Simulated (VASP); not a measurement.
Calculation: PBE GGA, VASP's PBE PAW potentials (set 64) (plane waves; VASP 6.6.1).

A VASP calculation is set up with these files.

KPOINTS:
```
kpoints
0
G
  6 6 6
```

INCAR:
```
ALGO = Normal
EDIFF = 1E-6
EDIFFG = -0.02
ENCUT = 500
GGA = PE
IBRION = 2
ISIF = 3
ISMEAR = 0
LASPH = T
LCHARG = F
LMAXMIX = 4
LREAL = F
LWAVE = F
NELM = 100
NSW = 40
PREC = Accurate
PSTRESS = 200
SIGMA = 0.05
SYSTEM = ZnSiP2
```

### POSCAR
```
ZnSiP2
1
   -2.5651105742     2.5651105742     4.9863209358
    2.5651105742    -2.5651105742     4.9863209358
    2.5651105742     2.5651105742    -4.9863209358
Zn Si P
2 2 4
Direct
  0.0000000000   0.0000000000   0.0000000000
  0.7500000000   0.2500000000   0.5000000000
  0.5000000000   0.5000000000   0.0000000000
  0.2500000000   0.7500000000   0.5000000000
  0.8750000000   0.8620759568   0.4870759568
  0.1379240432   0.6250000000   0.0129240432
  0.3750000000   0.3879240432   0.5129240432
  0.6120759568   0.1250000000   0.9870759568
```

POTCAR, in this order: Zn Si P (PBE.64 set). Program: vasp_std.

The run wrote:

OSZICAR:
```
       N       E                     dE             d eps       ncg     rms          rms(c)
DAV:   1     0.339775665039E+03    0.33978E+03   -0.23059E+04  1860   0.174E+03
DAV:   2    -0.142046931698E+01   -0.34120E+03   -0.33253E+03  1923   0.376E+02
DAV:   3    -0.366119458317E+02   -0.35191E+02   -0.34151E+02  2197   0.119E+02
DAV:   4    -0.377023692245E+02   -0.10904E+01   -0.10865E+01  2259   0.214E+01
DAV:   5    -0.377271467581E+02   -0.24778E-01   -0.24768E-01  2315   0.327E+00    0.149E+01
DAV:   6    -0.360217995634E+02    0.17053E+01   -0.56829E+00  2507   0.723E+01    0.104E+01
DAV:   7    -0.359510862858E+02    0.70713E-01   -0.43096E+00  2112   0.159E+01    0.517E+00
DAV:   8    -0.359439066252E+02    0.71797E-02   -0.11117E-01  2801   0.259E+00    0.199E+00
DAV:   9    -0.359368309884E+02    0.70756E-02   -0.45690E-02  2380   0.358E+00    0.237E-01
DAV:  10    -0.359358964988E+02    0.93449E-03   -0.72088E-03  2889   0.133E+00    0.183E-01
DAV:  11    -0.359361364857E+02   -0.23999E-03   -0.13434E-03  2274   0.241E-01    0.590E-02
DAV:  12    -0.359361550578E+02   -0.18572E-04   -0.11777E-04  2497   0.780E-02    0.359E-02
DAV:  13    -0.359361634428E+02   -0.83850E-05   -0.15859E-04  2843   0.940E-02    0.235E-02
DAV:  14    -0.359361609751E+02    0.24677E-05   -0.43387E-05  2440   0.895E-02    0.196E-02
DAV:  15    -0.359361610812E+02   -0.10610E-06   -0.51393E-06  2244   0.110E-02
   1 F= -.19553977E+02 E0= -.19553977E+02  d E =-.195540E+02
```

OUTCAR:
```
------------------------ aborting loop because EDIFF is reached ----------------------------------------
  FORCE on cell =-STRESS in cart. coord.  units (eV):
  Direction    XX          YY          ZZ          XY          YZ          ZX
  --------------------------------------------------------------------------------------
  Total       16.3791670     16.3791670     16.4286603      0.0000000      0.0000000      0.0000000
  in kB      199.9631605    199.9631605    200.5673943      0.0000000      0.0000000      0.0000000
  external PRESSURE =       0.1645718 kB  Pullay stress =     200.0000000 kB
  volume of cell :      131.24
      direct lattice vectors                 reciprocal lattice vectors
    -2.565110574  2.565110574  4.986320936     0.000000000  0.194923371  0.100274332
     2.565110574 -2.565110574  4.986320936     0.194923371  0.000000000  0.100274332
     2.565110574  2.565110574 -4.986320936     0.194923371  0.194923371  0.000000000
 POSITION                                       TOTAL-FORCE (eV/Angst)
 -----------------------------------------------------------------------------------
      0.00000      0.00000      0.00000        -0.000000     -0.000000     -0.000000
      0.00000      2.56511      2.49316        -0.000000      0.000000     -0.000000
      0.00000      0.00000      4.98632        -0.000000      0.000000     -0.000000
      2.56511      0.00000      2.49316        -0.000000      0.000000      0.000000
      1.21625      1.28256      6.23290         0.003496     -0.000000     -0.000000
      1.28256     -1.21625      3.73974        -0.000000     -0.003496      0.000000
      1.34886      1.28256      1.24658        -0.003496      0.000000      0.000000
      1.28256      3.78136     -1.24658        -0.000000      0.003496     -0.000000
 -----------------------------------------------------------------------------------
    total drift:                                0.000019      0.000019      0.000009
  FREE ENERGIE OF THE ION-ELECTRON SYSTEM (eV)
  ---------------------------------------------------
  free  energy   TOTEN  =       -35.9361610812 eV

  energy  without entropy=      -35.9361610812  energy(sigma->0) =      -35.93616108
  enthalpy is  TOTEN    =       -19.5539765256 eV   P V=       16.3821845556

 reached required accuracy - stopping structural energy minimisation
```
(Selected blocks of OUTCAR.)

The compound is ZnSiP2 in the chalcopyrite structure. It was relaxed first under an external pressure of 20 GPa.
